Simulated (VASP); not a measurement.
Calculation: r2SCAN meta-GGA, VASP's PBE PAW potentials (set 64) (plane waves; VASP 6.6.1). Each cell was relaxed at this level, without spin-orbit coupling.

Question: Which of these comes out without a gap?
A) MgSe, Fm-3m (225)
B) Te2Au, C2/m (12)
C) BaS3, P-42_1m (113)
D) BaTe, Fm-3m (225)

Answer: B, Te2Au, C2/m (12). The others have gaps of 1.95 eV (BaTe, Fm-3m (225)), 1.74 eV (BaS3, P-42_1m (113)), 2.45 eV (MgSe, Fm-3m (225)).
